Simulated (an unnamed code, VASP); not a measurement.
# Cross-check of GaP between VASP and the unnamed code, part 2 of 2

Aim: how closely do two programs agree when they are given the same cell, functional and k mesh? The structure shown is the end of the unnamed-code relaxation below.

VASP 6.6.1 and the unnamed code.

So far, gap on the k-mesh: step 4 (differences) 1.40.

**6. VASP: single point, PBEsol, pair 2 (continued)**

Level of this step: PBEsol; plane waves and PAW (Ga_d, P) (VASP).

Numbers of over 12 decimals in the logs are rounded to 6 here.

OUTCAR, selected parts (step 6):

```text
  Total       -0.0705871     -0.0705871      0.8460129      0.0000000      0.0000000      0.0000000
  in kB       -1.4159671     -1.4159671     16.9709076      0.0000000      0.0000000      0.0000000
  external PRESSURE =       4.7129912 kB  Pullay stress =       0.0000000 kB

 POSITION                                       TOTAL-FORCE (eV/Angst)
 -----------------------------------------------------------------------------------
      0.00000      0.00000      0.00000         0.000000     -0.000000     -0.000000
      1.93549      1.93549      2.66507        -0.000000     -0.000000      0.000000
      1.93549      0.00000      3.99761        -0.000000      0.000000     -0.000000
      0.00000      1.93549      1.33254        -0.000000      0.000000     -0.000000
 -----------------------------------------------------------------------------------
    total drift:                                0.000000      0.000000      0.000000

  FREE ENERGIE OF THE ION-ELECTRON SYSTEM (eV)
  ---------------------------------------------------
  free  energy   TOTEN  =       -19.8339944348 eV

  energy  without entropy=      -19.8339944348  energy(sigma->0) =      -19.83399443

[... 1 part as in an earlier step ...]

[... 2 further parts left out ...]
[key lines of the parts left out:]
E-fermi :   5.4066
```

The run ends at a pressure of 0.47 GPa.

**7. Side by side**

The two programs side by side:

```csv
quantity,unnamed code,VASP,difference
pressure (GPa),0.61,0.47,+0.14
gap on the k mesh (eV),1.203,1.204,-0.001
```

A gap on the mesh is an upper bound, since the band edges may lie between its points.

**8. The unnamed code: relaxation, PBEsol**

This run makes the geometry at which the two programs are then compared. The cell compared in this pair holds 79.58 Å³, against 79.87 Å³ for the pair before.

The structure compared here is the end of the unnamed-code relaxation.

The input, input.yaml:

```yaml
crystal:
  lattice:
    - [3.8747432425, 0.0, 0.0]
    - [0.0, 3.8747432425, 0.0]
    - [0.0, 0.0, 5.27575531]
  atoms:
    - { symbol: Ga, position: [0.0, 0.0, 0.0] }
    - { symbol: Ga, position: [0.5, 0.5, 0.5] }
    - { symbol: P, position: [0.5, 0.0, 0.75] }
    - { symbol: P, position: [0.0, 0.5, 0.25] }
kpoints:
  mp_grid: { grid: [7, 7, 5] }
scf:
  occupations: { method: fermi_dirac, width: 0.02 }
hamiltonian:
  xc: pbesol
  pseudopotentials: { kind: paw, paw: { folder: soft_1 }, xc_functional: pbe }
basis:
  ecutwfc: 600
output:
  forces: true
  stress: true
relax:
  f_tol: 0.005
  max_steps: 70
  cell: { stress_tol: 0.02, p_target: 0, fix: [c, alpha, beta, gamma] }
```

Command:

```
$ dft run input.yaml --threads 4 --pin off --max-ram 10240MiB --backend cpu --events-out ev --progress --plain --runs-dir out
```

Log:

```text
[...]
Crystal: 4 atoms, lattice volume = 79.208 Å³
Basis set: ecut = 600 eV, 2637 PW (Γ), exchange–correlation on 64×64×90 points (8 copies of the dense FFT grid, shifted against one another)
Bands: 22, of which v1, the nominal top of the filled ones, is band 18 counted from 1 (17 counted from 0)
Symmetry: 16 space group operations
[...]
k-points: 30 of 245 (time reversal used)
[...]
0.000000       0.000000       2.711404
  P = ⅓ Tr σ = 0.9047 GPa (9.047 kbar)
--- Relaxed structure (3 steps of the walk, 3 accepted, 1 SCFs on fresh bases) ---
[...]
cell:  # Å, volume = 79.5822 Å³
    - [3.883879, 0, 0]
    - [0, 3.883879, 0]
    - [0, 0, 5.27575531]
  atoms:
    - { symbol: Ga, position: [0, 0, 0] }
    - { symbol: Ga, position: [0.5, 0.5, 0.5] }
    - { symbol: P, position: [0.5, 0, 0.750000] }
    - { symbol: P, position: [0, 0.5, 0.25] }
[key lines of the parts left out:]
SCF converged after 6 iterations
Free energy (F): -8968.100581 eV
Fermi energy:    7.870574 eV
```

Together with a second run for the bands (not shown), it took 13 s on 4 threads of Arm Neoverse V1, shared host.

Between step 4 and this run (cell volume -1.5 %) the value for the gap on the k-mesh moves from 1.40 to 1.07.

**9. VASP: single point, PBEsol, pair 3**

The same cell, functional, mesh and smearing now go to VASP, with its own data sets.

The input, INCAR:

```
SYSTEM = GaP
PREC = Accurate
ENCUT = 500
EDIFF = 1E-06
NELM = 120
ISMEAR = -1
SIGMA = 0.02
LREAL = .FALSE.
ALGO = Normal
GGA = PS
NBANDS = 24
LORBIT = 11
LWAVE = .FALSE.
LCHARG = .FALSE.
ISIF = 2
LASPH = .TRUE.
GGA_COMPAT = .FALSE.
EFERMI = MIDGAP
KPAR = 2
```

The input, POSCAR:

```
GaP
1.0
    3.8838785386      0.0000000000      0.0000000000
    0.0000000000      3.8838785386      0.0000000000
    0.0000000000      0.0000000000      5.2757553100
Ga P
2 2
Direct
    0.0000000000      0.0000000000      0.0000000000
    0.5000000000      0.5000000000      0.5000000000
    0.5000000000      0.0000000000      0.7500000000
    0.0000000000      0.5000000000      0.2500000000
```

The input, KPOINTS:

```
Automatic mesh
0
Gamma
7 7 5
0 0 0
```

The projector-augmented-wave data sets are Ga_d and P (PBE family, release 64).

Command:

```
$ mpirun -np 2 vasp_std
```

Log:

```text
[... set-up lines as in an earlier step ...]
 entering main loop
       N       E                     dE             d eps       ncg     rms          rms(c)
DAV:   1     0.226839705509E+03    0.22684E+03   -0.17426E+04  1488   0.217E+03
DAV:   2     0.382148735408E+01   -0.22302E+03   -0.21692E+03  1592   0.454E+02
DAV:   3    -0.197433344745E+02   -0.23565E+02   -0.23391E+02  1792   0.118E+02
DAV:   4    -0.203896347672E+02   -0.64630E+00   -0.64584E+00  1760   0.215E+01
[...]
DAV:  11    -0.198225643148E+02   -0.65745E-04   -0.23609E-04  2112   0.136E-01    0.277E-02
DAV:  12    -0.198225592238E+02    0.50910E-05   -0.26937E-05  1704   0.526E-02    0.243E-02
DAV:  13    -0.198225599463E+02   -0.72251E-06   -0.16702E-06  1240   0.177E-02
   1 F= -.19822560E+02 E0= -.19822560E+02  d E =-.312684E-13
```

Parts of OUTCAR (step 9):

```text
  Total       -0.1034116     -0.1034116      1.2574552      0.0000000      0.0000000      0.0000000
  in kB       -2.0819198     -2.0819198     25.3155393      0.0000000      0.0000000      0.0000000
  external PRESSURE =       7.0505666 kB  Pullay stress =       0.0000000 kB

 POSITION                                       TOTAL-FORCE (eV/Angst)
 -----------------------------------------------------------------------------------
      0.00000      0.00000      0.00000         0.000000     -0.000000      0.000000
      1.94194      1.94194      2.63788        -0.000000     -0.000000     -0.000000
      1.94194      0.00000      3.95682         0.000000      0.000000      0.000000
      0.00000      1.94194      1.31894         0.000000      0.000000      0.000000
 -----------------------------------------------------------------------------------
    total drift:                                0.000000      0.000000      0.000000

  FREE ENERGIE OF THE ION-ELECTRON SYSTEM (eV)
  ---------------------------------------------------
  free  energy   TOTEN  =       -19.8225599463 eV

  energy  without entropy=      -19.8225599463  energy(sigma->0) =      -19.82255995

[... 1 part as in an earlier step ...]

[... 2 further parts left out ...]
[key lines of the parts left out:]
E-fermi :   5.4225
```

The run ends at a pressure of 0.71 GPa.

**10. Comparison**

Compared:

```csv
quantity,unnamed code,VASP,difference
pressure (GPa),0.90,0.71,+0.20
gap on the k mesh (eV),1.070,1.072,-0.003
```

A gap on the mesh is an upper bound, since the band edges may lie between its points.

**11. What came out**

- difference in gap on the k mesh (single point, PBEsol, pair 1): -0.0028 eV
- difference in gap on the k mesh (single point, PBEsol, pair 2): -8.3e-4 eV
- difference in gap on the k mesh (single point, PBEsol, pair 3): -0.0025 eV

**Reading.** The difference in gap on the k mesh is -0.0028 eV (single point, PBEsol, pair 1), within the 0.08 eV picked in this series as the mark of a large difference. 3 further pairs of this series are not shown here. How closely two codes agree says nothing of how well the functional describes the real material.

[Lines on the potential files, build, host, timing and source positions are cut from VASP's logs without a mark.]

[Logs are printed without paths, hosts, clocks, repeated set-up lines and the standing remarks that a program may print on its own settings, such as how far it seeks lower states.]

[Hosts, paths, dates, database ids (printed as entryN), source tags and the programs' standing remarks are cut or masked in the printed files.]

[VASP runs that did not converge can be left out without a line of their own.]
